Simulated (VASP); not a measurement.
```xyz
6
Lattice="4.0181 0.0000 0.0000 0.0000 4.0181 0.0000 0.0000 0.0000 9.0856" Properties=species:S:1:pos:R:3 pbc="T T T"
Ca     0.0000     2.0090     1.2217
Ca     2.0090     0.0000     7.8639
H      2.0090     2.0090     9.0856
H      0.0000     0.0000     9.0856
I      4.0181     2.0090     6.2773
I      2.0090     0.0000     2.8083
```

The numbers are results of r2SCAN meta-GGA, VASP's PBE PAW potentials (set 64) (plane waves; VASP), not measurements. Run with 400 eV cut-off, 6×6×3 Γ-centred mesh, tetrahedra with Blöchl corrections, potentials Ca_sv H I.

Unless said otherwise, spin-orbit coupling is left out, though it shifts the bands of the heavy elements here.

Problem. Tabulate the total density of states (states/eV per cell) against energy (eV; zero at the valence-band maximum or, without a gap, the Fermi level), up to the onset of the conduction band. The run held too few empty bands for higher energies.

Solution. 
| E (eV) | DOS (states/eV) |
|---|---|
| -9.92 | 0.00 |
| -9.58 | 0.00 |
| -9.35 | 0.00 |
| -9.02 | 0.00 |
| -8.79 | 0.00 |
| -8.45 | 0.00 |
| -8.12 | 0.00 |
| -7.89 | 0.00 |
| -7.55 | 0.00 |
| -7.33 | 0.00 |
| -6.99 | 0.00 |
| -6.65 | 0.00 |
| -6.43 | 0.00 |
| -6.09 | 0.00 |
| -5.87 | 0.00 |
| -5.53 | 0.00 |
| -5.30 | 0.00 |
| -4.96 | 0.00 |
| -4.63 | 0.00 |
| -4.40 | 0.00 |
| -4.06 | 0.08 |
| -3.84 | 1.18 |
| -3.50 | 1.54 |
| -3.16 | 2.30 |
| -2.94 | 2.21 |
| -2.60 | 2.91 |
| -2.38 | 1.91 |
| -2.04 | 8.45 |
| -1.70 | 5.11 |
| -1.48 | 5.08 |
| -1.14 | 7.32 |
| -0.91 | 7.89 |
| -0.57 | 6.64 |
| -0.24 | 3.04 |
| -0.01 | 0.00 |
| 0.33 | 0.00 |
| 0.55 | 0.00 |
| 0.89 | 0.00 |
| 1.23 | 0.00 |
| 1.45 | 0.00 |
| 1.79 | 0.00 |
| 2.01 | 0.00 |
| 2.35 | 0.00 |
| 2.69 | 0.00 |
| 2.91 | 0.00 |
| 3.25 | 0.00 |
| 3.48 | 0.00 |
| 3.82 | 0.00 |
| 4.04 | 0.21 |
Within 2 eV below the valence-band maximum the largest weight inside VASP's projection spheres is I p.

The structure comes from a computed database's CaHI entry (P4/nmm); how it stands against other phases isn't given here. It was relaxed first.
